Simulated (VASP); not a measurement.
A convergence study with VASP on CaF₂ (fluorite): a few settings are varied, all else stays as given below, so the limit is that of these other settings. The cell's lengths are 1 % over those of the tabulated start and one atom is moved, so it is off equilibrium.

```yaml
crystal:
  lattice:
    - [0.00000, 2.75730, 2.75730]
    - [2.75730, 0.00000, 2.75730]
    - [2.75730, 2.75730, 0.00000]
  atoms:
    - { symbol: Ca, position: [0.00000, 0.00000, 0.00000] }
    - { symbol: F, position: [0.25000, 0.25000, 0.25000] }
    - { symbol: F, position: [0.73901, 0.76099, 0.76099] }
```

Method: LDA (Ceperley-Alder, Perdew-Zunger), VASP's LDA PAW potentials (set 64) (plane waves; VASP). The last row used: LREAL = Auto, 700 eV cut-off, 6×6×6 Γ-centred mesh, Gaussian smearing of 0.050 eV, potentials Ca_sv F.

Gaps are read on the run's mesh, which can miss a band edge.

```json
[
 {"setting": "ENCUT = 400, LREAL = .FALSE., PREC = Normal", "E (eV/atom)": "-6.3147", "pressure (GPa)": "-16.18", "largest force (eV/Å)": "0.233", "gap on the mesh (eV)": "6.755", "plane waves": "778"},
 {"setting": "ENCUT = 500, LREAL = .FALSE., PREC = Normal", "E (eV/atom)": "-6.3004", "pressure (GPa)": "-8.13", "largest force (eV/Å)": "0.225", "gap on the mesh (eV)": "6.729", "plane waves": "1090"},
 {"setting": "ENCUT = 600, LREAL = .FALSE., PREC = Normal", "E (eV/atom)": "-6.3017", "pressure (GPa)": "-8.05", "largest force (eV/Å)": "0.225", "gap on the mesh (eV)": "6.730", "plane waves": "1420"},
 {"setting": "ENCUT = 700, LREAL = .FALSE., PREC = Normal", "E (eV/atom)": "-6.3033", "pressure (GPa)": "-8.11", "largest force (eV/Å)": "0.224", "gap on the mesh (eV)": "6.733", "plane waves": "1807"},
 {"setting": "ENCUT = 500, LREAL = .FALSE., PREC = Accurate", "E (eV/atom)": "-6.3004", "pressure (GPa)": "-8.13", "largest force (eV/Å)": "0.225", "gap on the mesh (eV)": "6.729", "plane waves": "1090"},
 {"setting": "ENCUT = 600, LREAL = .FALSE., PREC = Accurate", "E (eV/atom)": "-6.3017", "pressure (GPa)": "-8.06", "largest force (eV/Å)": "0.224", "gap on the mesh (eV)": "6.730", "plane waves": "1420"},
 {"setting": "ENCUT = 400, LREAL = Auto, PREC = Normal", "E (eV/atom)": "-6.3145", "pressure (GPa)": "-16.15", "largest force (eV/Å)": "0.231", "gap on the mesh (eV)": "6.755", "plane waves": "778"},
 {"setting": "ENCUT = 500, LREAL = Auto, PREC = Normal", "E (eV/atom)": "-6.3004", "pressure (GPa)": "-7.78", "largest force (eV/Å)": "0.215", "gap on the mesh (eV)": "6.729", "plane waves": "1090"},
 {"setting": "ENCUT = 600, LREAL = Auto, PREC = Normal", "E (eV/atom)": "-6.3019", "pressure (GPa)": "-8.05", "largest force (eV/Å)": "0.223", "gap on the mesh (eV)": "6.730", "plane waves": "1420"},
 {"setting": "ENCUT = 700, LREAL = Auto, PREC = Normal", "E (eV/atom)": "-6.3032", "pressure (GPa)": "-8.22", "largest force (eV/Å)": "0.216", "gap on the mesh (eV)": "6.733", "plane waves": "1807"},
 {"setting": "ENCUT = 400, LREAL = Auto, PREC = Accurate", "E (eV/atom)": "-6.3138", "pressure (GPa)": "-16.23", "largest force (eV/Å)": "0.233", "gap on the mesh (eV)": "6.755", "plane waves": "778"},
 {"setting": "ENCUT = 500, LREAL = Auto, PREC = Accurate", "E (eV/atom)": "-6.3009", "pressure (GPa)": "-8.10", "largest force (eV/Å)": "0.227", "gap on the mesh (eV)": "6.729", "plane waves": "1090"},
 {"setting": "ENCUT = 600, LREAL = Auto, PREC = Accurate", "E (eV/atom)": "-6.3019", "pressure (GPa)": "…", "largest force (eV/Å)": "0.223", "gap on the mesh (eV)": "6.730", "plane waves": "1420"},
 {"setting": "ENCUT = 700, LREAL = Auto, PREC = Accurate", "E (eV/atom)": "-6.3036", "pressure (GPa)": "-8.07", "largest force (eV/Å)": "0.222", "gap on the mesh (eV)": "6.733", "plane waves": "1807"}
]
```

Question: Fill in the missing entry.

Answer: 
- ENCUT = 600, LREAL = Auto, PREC = Accurate, pressure (GPa): -8.04

Left out are rungs that failed or repeat a setting and relaxations that didn't move; long series are thinned to 24 rows.

The compound is CaF2 in the fluorite structure. The cell was not relaxed at this level, it is distorted from the ideal structure.
